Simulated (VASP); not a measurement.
Calculation: PBE GGA with D3 dispersion (Becke-Johnson damping), VASP's PBE PAW potentials (set 64) (plane waves; VASP).

The input files of a VASP run:

INCAR:
```
SYSTEM = Mn atom
PREC = Normal; ENCUT = 520; LREAL = F
LASPH = T; ISYM = 0
EDIFF = 1E-6; NELM = 200; ALGO = All
LMAXMIX = 4
ISMEAR = 0; SIGMA = 0.01
GGA = PE; IVDW = 12
ISPIN = 2; MAGMOM = 5; NUPDOWN = 5
LWAVE = F; LCHARG = F; LORBIT = 10
```

KPOINTS:
```
Automatic mesh
0
Gamma
1 1 1
0 0 0
```

### POSCAR
```
Mn atom
1.0
 12.0000000000   0.0000000000   0.0000000000
  0.0000000000  12.5000000000   0.0000000000
  0.0000000000   0.0000000000  13.0000000000
Mn
1
Cart
  0.0000000000   0.0000000000   0.0000000000
```

POTCAR, in this order: Mn_pv (PBE.64 set). Program: vasp_gam. Read from the step before: WAVECAR.

The resulting files:

### OUTCAR
```
 ion  position               nearest neighbor table
   1  0.000  0.000  0.000-
 Subroutine IBZKPT returns following result:
 Found      1 irreducible k-points:

 Following reciprocal coordinates:
            Coordinates               Weight
  0.000000  0.000000  0.000000      1.000000
   k-points           NKPTS =      1   k-points in BZ     NKDIM =      1   number of bands    NBANDS=     13
   number of dos      NEDOS =    301   number of ions     NIONS =      1
   total plane-waves  NPLWV = 392000
   dimension x,y,z NGX =    70 NGY =   70 NGZ =   80
   dimension x,y,z NGXF=   140 NGYF=  140 NGZF=  160
   ions per type =               1
   PREC   = normal    normal or accurate (medium, high low for compatibility)
   ISTART =      1    job   : 0-new  1-cont  2-samecut
   ICHARG =      0    charge: 1-file 2-atom 10-const
   ISPIN  =      2    spin polarized calculation?
   LNONCOLLINEAR =      F non collinear calculations
   LSORBIT =      F    spin-orbit coupling
   INIWAV =      1    electr: 0-lowe 1-rand  2-diag
   ENCUT  =  520.0 eV  38.22 Ry    6.18 a.u.  22.31 23.24 24.17*2*pi/ulx,y,z
   NELM   =    200;   NELMIN=  2; NELMDL=  0     # of ELM steps
   EDIFF  = 0.1E-05   stopping-criterion for ELM
   LREAL  =      F    real-space projection
   NLSPLINE    = F    spline interpolate recip. space projectors
   LMAXMIX     =    4 max onsite mixed and CHGCAR
   VOSKOWN=      0    Vosko Wilk Nusair interpolation
   EDIFFG = 0.1E-04   stopping-criterion for IOM
   NSW    =      0    number of steps for IOM
   NBLOCK =      1;   KBLOCK =      1    inner block; outer block
   IBRION =     -1    ionic relax: 0-MD 1-quasi-New 2-CG
   NFREE  =      0    steps in history (QN), initial steepest desc. (CG)
   ISIF   =      2    stress and relaxation
   ISYM   =      0    0-nonsym 1-usesym 2-fastsym
   TEIN   =    0.0    initial temperature
   TEBEG  =    0.0;   TEEND  =   0.0 temperature during run
   SMASS  =  -3.00    Nose mass-parameter (am)
   PSTRESS=    0.0 pullay stress
   NELECT =      13.0000    total number of electrons
   EFERMI =   0.00;   METHOD = LEGACY
   ISMEAR =     0;   SIGMA  =   0.01  broadening in eV -4-tet -1-fermi 0-gaus
   IALGO  =     58    algorithm
   LDIAG  =      T    sub-space diagonalisation (order eigenvalues)
   IMIX   =      4    mixing-type and parameters
     AMIX     =   0.40;   BMIX     =  1.00
     AMIX_MAG =   1.60;   BMIX_MAG =  1.00
     AMIN     =   0.10
   GGA     = PE    functional components
   VOSKOWN =     0    Vosko Wilk Nusair interpolation
   LHFCALC =     F    Hartree Fock is set to
   LHFONE  =     F    Hartree Fock one center treatment
   AEXX    =    0.0000 exact exchange contribution
   IVDW    =    12    specifies the selected vdW correction
   LEPSILON=     F    determine dielectric tensor
   LRPA    =     F    only Hartree local field effects (RPA)
  energy-cutoff  :      520.00
  volume of cell :     1950.00
      direct lattice vectors                 reciprocal lattice vectors
    12.000000000  0.000000000  0.000000000     0.083333333  0.000000000  0.000000000
     0.000000000 12.500000000  0.000000000     0.000000000  0.080000000  0.000000000
     0.000000000  0.000000000 13.000000000     0.000000000  0.000000000  0.076923077
 k-point     1 :   0.0000 0.0000 0.0000  plane waves:   26244
 maximum number of plane-waves:     26244
```

**OSZICAR**
```
       N       E                     dE             d eps       ncg     rms           ort
SDA:   1    -0.514750624179E+01   -0.51475E+01    0.00000E+00    13   0.168E-07   0.000E+00
SDA:   2    -0.514750624362E+01   -0.18379E-08   -0.23855E-08    13   0.491E-08   0.889E-08
   1 F= -.51481028E+01 E0= -.51481028E+01  d E =-.113041E-31  mag=     5.0000
```

### OUTCAR
```
------------------------ aborting loop because EDIFF is reached ----------------------------------------
 Edisp (eV)   -0.00060
  FORCE on cell =-STRESS in cart. coord.  units (eV):
  Direction    XX          YY          ZZ          XY          YZ          ZX
  --------------------------------------------------------------------------------------
  Total      -0.01024    -0.00497    -0.00867    -0.00000     0.00000    -0.00000
  in kB      -0.00841    -0.00408    -0.00712    -0.00000     0.00000    -0.00000
  external pressure =       -0.01 kB  Pullay stress =        0.00 kB
  volume of cell :     1950.00
      direct lattice vectors                 reciprocal lattice vectors
    12.000000000  0.000000000  0.000000000     0.083333333  0.000000000  0.000000000
     0.000000000 12.500000000  0.000000000     0.000000000  0.080000000  0.000000000
     0.000000000  0.000000000 13.000000000     0.000000000  0.000000000  0.076923077
 POSITION                                       TOTAL-FORCE (eV/Angst)
 -----------------------------------------------------------------------------------
      0.00000      0.00000      0.00000         0.000003     -0.000002     -0.000002
 -----------------------------------------------------------------------------------
    total drift:                                0.000003     -0.000002     -0.000002
  FREE ENERGIE OF THE ION-ELECTRON SYSTEM (eV)
  ---------------------------------------------------
  free  energy   TOTEN  =        -5.1481027570 eV

  energy  without entropy=       -5.1481027570  energy(sigma->0) =       -5.14810276

 total charge

# of ion       s       p       d       tot
------------------------------------------
    1        0.542   5.970   4.645  11.157

 magnetization (x)

# of ion       s       p       d       tot
------------------------------------------
    1        0.058  -0.001   4.645   4.702
```
(Selected blocks of OUTCAR.)

The atom is held at five unpaired electrons, the high-spin 3d5 4s2 configuration of manganese's ground state.

The cell is a free atom in a box.
